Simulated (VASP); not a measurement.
OSZICAR of a VASP run on CeHg (space group Pm-3m):

OSZICAR:
```
       N       E                     dE             d eps       ncg     rms          rms(c)
DAV:   1     0.184520373853E+03    0.18452E+03   -0.90518E+03  2380   0.137E+03
DAV:   2     0.155948480303E+02   -0.16893E+03   -0.16072E+03  3077   0.251E+02
DAV:   3    -0.602499518691E+01   -0.21620E+02   -0.21043E+02  3026   0.108E+02
DAV:   4    -0.699728965762E+01   -0.97229E+00   -0.91223E+00  3754   0.215E+01
DAV:   5    -0.707620308468E+01   -0.78913E-01   -0.76410E-01  3759   0.460E+00    0.669E+00
DAV:   6    -0.743485708603E+01   -0.35865E+00   -0.11235E+01  3607   0.208E+01    0.119E+01
DAV:   7    -0.669076769907E+01    0.74409E+00   -0.33919E+00  3417   0.992E+00    0.248E+00
DAV:   8    -0.669141569389E+01   -0.64799E-03   -0.12091E-01  4024   0.239E+00    0.168E+00
DAV:   9    -0.668719693908E+01    0.42188E-02   -0.37153E-02  3619   0.116E+00    0.630E-01
DAV:  10    -0.668817087194E+01   -0.97393E-03   -0.14095E-02  3987   0.585E-01    0.320E-01
DAV:  11    -0.668805011049E+01    0.12076E-03   -0.41363E-03  4047   0.286E-01    0.118E-01
DAV:  12    -0.668811239287E+01   -0.62282E-04   -0.28302E-04  3968   0.848E-02    0.748E-02
DAV:  13    -0.668811979766E+01   -0.74048E-05   -0.13056E-05  3401   0.263E-02    0.684E-02
DAV:  14    -0.668814120634E+01   -0.21409E-04   -0.29637E-05  4147   0.321E-02    0.926E-02
DAV:  15    -0.668816228657E+01   -0.21080E-04   -0.81357E-04  4136   0.153E-01    0.323E-02
DAV:  16    -0.668818491246E+01   -0.22626E-04   -0.85167E-05  3647   0.423E-02    0.316E-02
DAV:  17    -0.668818760000E+01   -0.26875E-05   -0.25004E-05  3971   0.420E-02    0.111E-02
DAV:  18    -0.668818743157E+01    0.16842E-06   -0.87691E-06  3913   0.213E-02
   1 F= -.66881874E+01 E0= -.66856597E+01  d E =-.758317E-02  mag=     1.3609
```

Which electronic solver shows in the log?

It is blocked Davidson (ALGO = Normal, or the opening steps of other solvers). The INCAR had ALGO = Normal.

How was spin treated?

Collinear spin (ISPIN = 2): the summary line carries one mag value, 1.36 μB in the cell.

Can the final energy be trusted as converged?

Self-consistency was reached. It stopped with EDIFF = 1E-6, NELM = 100 (PBE GGA, plane waves, VASP's PBE PAW potentials (set 64)). The run has a spin-polarised start.

The structure comes from a computed database's CeHg entry (Pm-3m); how it stands against other phases isn't given here. The cell was not relaxed at this level.
